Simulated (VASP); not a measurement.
An input for Quantum ESPRESSO's pw.x (written as the equivalent of a VASP run, and not itself run):

```
&CONTROL
  calculation = 'vc-relax'
  pseudo_dir = './pseudo'
  outdir = './out'
  tprnfor = .true.
  tstress = .true.
  nstep = 60
  forc_conv_thr = 0.00039
/
&SYSTEM
  ibrav = 0
  nat = 2
  ntyp = 1
  ecutwfc = 72
  occupations = 'smearing'
  smearing = 'methfessel-paxton'
  degauss = 0.00735
  input_dft = 'pbesol'
/
&ELECTRONS
  conv_thr = 7.3e-08
  electron_maxstep = 100
/
&IONS
/
&CELL
/
ATOMIC_SPECIES
  Sn 118.710 Sn.upf
CELL_PARAMETERS angstrom
     0.0000000    3.2708371    3.2708371
     3.2708371   -0.0000000    3.2708371
     3.2708371    3.2708371    0.0000000
ATOMIC_POSITIONS crystal
  Sn   0.5000000  0.5000000  0.5000000
  Sn   0.7500000  0.7500000  0.7500000
K_POINTS automatic
  9 9 9 0 0 0
```

Q: Write the VASP files for the same calculation (PBEsol).

A: One answer among several that fit: 
### POSCAR
```
Sn
1.0
  0.0000000000   3.2708371442   3.2708371442
  3.2708371442   0.0000000000   3.2708371442
  3.2708371442   3.2708371442   0.0000000000
Sn
2
direct
  0.5000000000   0.5000000000   0.5000000000
  0.7500000000   0.7500000000   0.7500000000
```

INCAR:
```
SYSTEM = Sn
PREC = Accurate
ENCUT = 480
EDIFF = 1E-6
NELM = 100
ALGO = Normal
LREAL = .FALSE.
LASPH = .TRUE.
ISMEAR = 1
SIGMA = 0.1
GGA = PS
LMAXMIX = 4
LWAVE = .FALSE.
LCHARG = .FALSE.
IBRION = 2
ISIF = 3
NSW = 60
EDIFFG = -0.01
```

### KPOINTS
```
Automatic mesh
0
gamma
 9 9 9
```

POTCAR, in this order: Sn_d (PBE.64 set). Program: vasp_std.

Limits of the translation: the potentials are each code's own (VASP's PAW set, PseudoDojo norm-conserving files in pw.x), so ENCUT and ecutwfc are chosen apart and not converted; conv_thr bounds pw.x's estimated SCF error, while EDIFF bounds the energy change between steps; forc_conv_thr acts on force components and is met together with etot_conv_thr.

The compound is Sn in the diamond structure, grey tin, stable below 13 °C. This run relaxes it. Symmetry was kept, so distortions that lower it aren't found. The start is the result of an earlier pass.
